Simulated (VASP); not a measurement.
OSZICAR of a VASP run on BaSr₃O₄ (ordered alloy cell):

OSZICAR:
```
       N       E                     dE             d eps       ncg     rms          rms(c)
DAV:   1     0.449753065757E+03    0.44975E+03   -0.33765E+04   760   0.162E+03
DAV:   2    -0.245293564932E+02   -0.47428E+03   -0.45572E+03  1026   0.348E+02
DAV:   3    -0.572255285348E+02   -0.32696E+02   -0.32502E+02   992   0.905E+01
DAV:   4    -0.583525034476E+02   -0.11270E+01   -0.11254E+01  1142   0.145E+01
DAV:   5    -0.583791790679E+02   -0.26676E-01   -0.26671E-01   980   0.178E+00    0.284E+01
DAV:   6    -0.503555195331E+02    0.80237E+01   -0.57540E+01   834   0.302E+01    0.361E+01
DAV:   7    -0.501326088220E+02    0.22291E+00   -0.50151E+00   940   0.104E+01    0.212E+01
DAV:   8    -0.499678016358E+02    0.16481E+00   -0.12613E+00   868   0.581E+00    0.457E+00
DAV:   9    -0.499390398581E+02    0.28762E-01   -0.19414E-01  1048   0.227E+00    0.850E-01
DAV:  10    -0.499421943347E+02   -0.31545E-02   -0.23181E-02   988   0.638E-01    0.302E-01
DAV:  11    -0.499429210933E+02   -0.72676E-03   -0.15347E-03   980   0.198E-01    0.106E-01
DAV:  12    -0.499429216180E+02   -0.52477E-06   -0.46457E-04  1008   0.123E-01    0.566E-02
DAV:  13    -0.499429289960E+02   -0.73780E-05   -0.53738E-05   976   0.353E-02    0.297E-02
DAV:  14    -0.499429295059E+02   -0.50987E-06   -0.10378E-05   886   0.168E-02    0.801E-03
DAV:  15    -0.499429297614E+02   -0.25552E-06   -0.45887E-06   898   0.101E-02
   1 F= -.49942930E+02 E0= -.49942930E+02  d E =-.499429E+02
```

Task: Which electronic solver shows in the log?

Result: It is blocked Davidson (ALGO = Normal, or the opening steps of other solvers). The INCAR had ALGO = Normal.

Task: Can the final energy be trusted as converged?

Result: Self-consistency was reached. It stopped with EDIFF = 1E-6, NELM = 100, NSW = 60 and EDIFFG = -0.02 after 1 ionic step (PBEsol GGA, plane waves, VASP's PBE PAW potentials (set 64)).

The structure was generated: BaSr3O4 was put into an ordered model structure (Pm-3m), which need not be its known phase. The run was a relaxation of cell and ions (ISIF = 3) at this level, and it met its stopping criterion at the starting cell (a = 5.255 Å).
